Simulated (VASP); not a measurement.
These are PBE GGA with D3 dispersion (Becke-Johnson damping), VASP's PBE PAW potentials (set 64) (plane waves; VASP) values and carry that method's errors.

VASP input:

File POSCAR:
```
Pd
1.9442850
  0.0000000000   0.9999998978   0.9999998978
  0.9999998978   0.0000000000   0.9999998978
  0.9999998978   0.9999998978   0.0000000000
Pd
1
Cart
  0.0000000000   0.0000000000   0.0000000000
```

File KPOINTS:
```
k-points along high-symmetry lines
15
Line-mode
Reciprocal
  0.000000   0.000000   0.000000 ! GAMMA
  0.500000   0.000000   0.500000 ! X

  0.500000   0.000000   0.500000 ! X
  0.625000   0.250000   0.625000 ! U

  0.375000   0.375000   0.750000 ! K
  0.000000   0.000000   0.000000 ! GAMMA

  0.000000   0.000000   0.000000 ! GAMMA
  0.500000   0.500000   0.500000 ! L

  0.500000   0.500000   0.500000 ! L
  0.500000   0.250000   0.750000 ! W

  0.500000   0.250000   0.750000 ! W
  0.500000   0.000000   0.500000 ! X
```

**INCAR**
```
LMAXMIX  =  4   ! l cut-off of mixed one-centre charges
NELM  =  100   ! most electronic steps
GGA  =  PE   ! PBE
LREAL  =  F
SIGMA  =  0.05   ! width (eV)
LCHARG  =  F
IVDW  =  12
ALGO  =  Normal
LWAVE  =  F
EDIFF  =  1E-7
ENCUT  =  520   ! plane-wave cut-off (eV)
LORBIT  =  11   ! lm-projected
LASPH  =  T
PREC  =  Accurate
ICHARG  =  11
SYSTEM  =  Pd
ISMEAR  =  0   ! Gaussian
```

POTCAR, in this order: Pd (PBE.64 set). Program: vasp_std. Read from the step before: CHGCAR.

What VASP printed:

### OUTCAR
```
 ion  position               nearest neighbor table
   1  0.000  0.000  0.000-
  LATTYP: Found a face centered cubic cell.
 ALAT       =     3.8885696026
 Subroutine PRICEL returns:
 Original cell was already a primitive cell.
 Subroutine GETGRP returns: Found 48 space group operations
The static configuration has the point symmetry O_h .
The dynamic configuration has the point symmetry O_h .
 Subroutine INISYM returns: Found 48 space group operations
   k-points           NKPTS =     90   k-points in BZ     NKDIM =     90   number of bands    NBANDS=      9
   number of dos      NEDOS =    301   number of ions     NIONS =      1
   total plane-waves  NPLWV =   8000
   dimension x,y,z NGX =    20 NGY =   20 NGZ =   20
   dimension x,y,z NGXF=    40 NGYF=   40 NGZF=   40
   ions per type =               1
   PREC   = accura    normal or accurate (medium, high low for compatibility)
   ISTART =      0    job   : 0-new  1-cont  2-samecut
   ICHARG =     11    charge: 1-file 2-atom 10-const
   ISPIN  =      1    spin polarized calculation?
   LNONCOLLINEAR =      F non collinear calculations
   LSORBIT =      F    spin-orbit coupling
   INIWAV =      1    electr: 0-lowe 1-rand  2-diag
   ENCUT  =  520.0 eV  38.22 Ry    6.18 a.u.   5.11  5.11  5.11*2*pi/ulx,y,z
   NELM   =    100;   NELMIN=  2; NELMDL= -5     # of ELM steps
   EDIFF  = 0.1E-06   stopping-criterion for ELM
   LREAL  =      F    real-space projection
   NLSPLINE    = F    spline interpolate recip. space projectors
   LMAXMIX     =    4 max onsite mixed and CHGCAR
   VOSKOWN=      0    Vosko Wilk Nusair interpolation
   EDIFFG = 0.1E-05   stopping-criterion for IOM
   NSW    =      0    number of steps for IOM
   NBLOCK =      1;   KBLOCK =      1    inner block; outer block
   IBRION =     -1    ionic relax: 0-MD 1-quasi-New 2-CG
   NFREE  =      0    steps in history (QN), initial steepest desc. (CG)
   ISIF   =      2    stress and relaxation
   ISYM   =      2    0-nonsym 1-usesym 2-fastsym
   TEIN   =    0.0    initial temperature
   TEBEG  =    0.0;   TEEND  =   0.0 temperature during run
   SMASS  =  -3.00    Nose mass-parameter (am)
   PSTRESS=    0.0 pullay stress
   NELECT =      10.0000    total number of electrons
   EFERMI =   0.00;   METHOD = LEGACY
   ISMEAR =     0;   SIGMA  =   0.05  broadening in eV -4-tet -1-fermi 0-gaus
   IALGO  =     38    algorithm
   LDIAG  =      T    sub-space diagonalisation (order eigenvalues)
   IMIX   =      4    mixing-type and parameters
     AMIX     =   0.40;   BMIX     =  1.00
     AMIX_MAG =   1.60;   BMIX_MAG =  1.00
     AMIN     =   0.10
   GGA     = PE    functional components
   VOSKOWN =     0    Vosko Wilk Nusair interpolation
   LHFCALC =     F    Hartree Fock is set to
   LHFONE  =     F    Hartree Fock one center treatment
   AEXX    =    0.0000 exact exchange contribution
   IVDW    =    12    specifies the selected vdW correction
   LEPSILON=     F    determine dielectric tensor
   LRPA    =     F    only Hartree local field effects (RPA)
  energy-cutoff  :      520.00
  volume of cell :       14.70
      direct lattice vectors                 reciprocal lattice vectors
     0.000000000  1.944284801  1.944284801    -0.257163971  0.257163971  0.257163971
     1.944284801  0.000000000  1.944284801     0.257163971 -0.257163971  0.257163971
     1.944284801  1.944284801  0.000000000     0.257163971  0.257163971 -0.257163971
 k-point     1 :   0.0000 0.0000 0.0000  plane waves:     411
 k-point     2 :   0.0357 0.0000 0.0357  plane waves:     403
 k-point     3 :   0.0714 0.0000 0.0714  plane waves:     391
 k-point     4 :   0.1071 0.0000 0.1071  plane waves:     391
 k-point     5 :   0.1429 0.0000 0.1429  plane waves:     391
 k-point     6 :   0.1786 0.0000 0.1786  plane waves:     399
 k-point     7 :   0.2143 0.0000 0.2143  plane waves:     399
 k-point     8 :   0.2500 0.0000 0.2500  plane waves:     415
 k-point     9 :   0.2857 0.0000 0.2857  plane waves:     391
 k-point    10 :   0.3214 0.0000 0.3214  plane waves:     391
 k-point    11 :   0.3571 0.0000 0.3571  plane waves:     387
...
```

OSZICAR:
```
       N       E                     dE             d eps       ncg     rms          rms(c)
DAV:   1     0.394737759792E+02    0.39474E+02   -0.52967E+03  1636   0.103E+03
DAV:   2    -0.506251470954E+01   -0.44536E+02   -0.43037E+02  1721   0.194E+02
DAV:   3    -0.540054963929E+01   -0.33803E+00   -0.33741E+00  1902   0.199E+01
DAV:   4    -0.540222189663E+01   -0.16723E-02   -0.16720E-02  1978   0.123E+00
DAV:   5    -0.540224134405E+01   -0.19447E-04   -0.19448E-04  2003   0.105E-01
DAV:   6    -0.540224164857E+01   -0.30452E-06   -0.30326E-06  2100   0.967E-03
DAV:   7    -0.540224165277E+01   -0.41995E-08   -0.50998E-08  1884   0.814E-04
   1 F= -.60727237E+01 E0= -.60708567E+01  d E =-.373404E-02
```

OUTCAR:
```
 val. band max:       10.0493285405   @ k =   0.5536   0.1071   0.5536

 cond. band min:      10.0628399640   @ k =   0.4286   0.4286   0.4286



 k-point     1 :       0.0000    0.0000    0.0000
  band No.  band energies     occupation
      1       2.6749      2.00000
      2       6.9889      2.00000
      3       6.9889      2.00000
      4       6.9889      2.00000
      5       8.6099      2.00000
      6       8.6099      2.00000
      7      27.0344      0.00000
      8      31.8331      0.00000
      9      31.8331      0.00000

 k-point     2 :       0.0357    0.0000    0.0357
  band No.  band energies     occupation
      1       2.7374      2.00000
      2       6.9541      2.00000
      3       7.0172      2.00000
      4       7.0172      2.00000
      5       8.5739      2.00000
      6       8.6236      2.00000
      7      27.1044      0.00000
      8      31.5733      0.00000
      9      31.8013      0.00000

 k-point     3 :       0.0714    0.0000    0.0714
  band No.  band energies     occupation
      1       2.9223      2.00000
      2       6.8528      2.00000
      3       7.1016      2.00000
      4       7.1016      2.00000
      5       8.4702      2.00000
      6       8.6639      2.00000
      7      27.3087      0.00000
      8      30.9852      0.00000
      9      31.6785      0.00000

 k-point     4 :       0.1071    0.0000    0.1071
  band No.  band energies     occupation
      1       3.2211      2.00000
      2       6.6933      2.00000
      3       7.2408      2.00000
      4       7.2408      2.00000
      5       8.3122      2.00000
      6       8.7293      2.00000
      7      27.6319      0.00000
      8      30.3315      0.00000
      9      31.3903      0.00000

 k-point     5 :       0.1429    0.0000    0.1429
  band No.  band energies     occupation
      1       3.6161      2.00000
      2       6.4880      2.00000
      3       7.4326      2.00000
      4       7.4326      2.00000
...
```

The density is held fixed in this step, so its total energy and stress have no physical meaning. Pd is a metal: the printed band maximum and minimum are only the sampled levels on either side of the Fermi level that this run sets from the points on the path, and the space between them is no band gap.

The compound is Pd in the fcc structure. It was relaxed first.
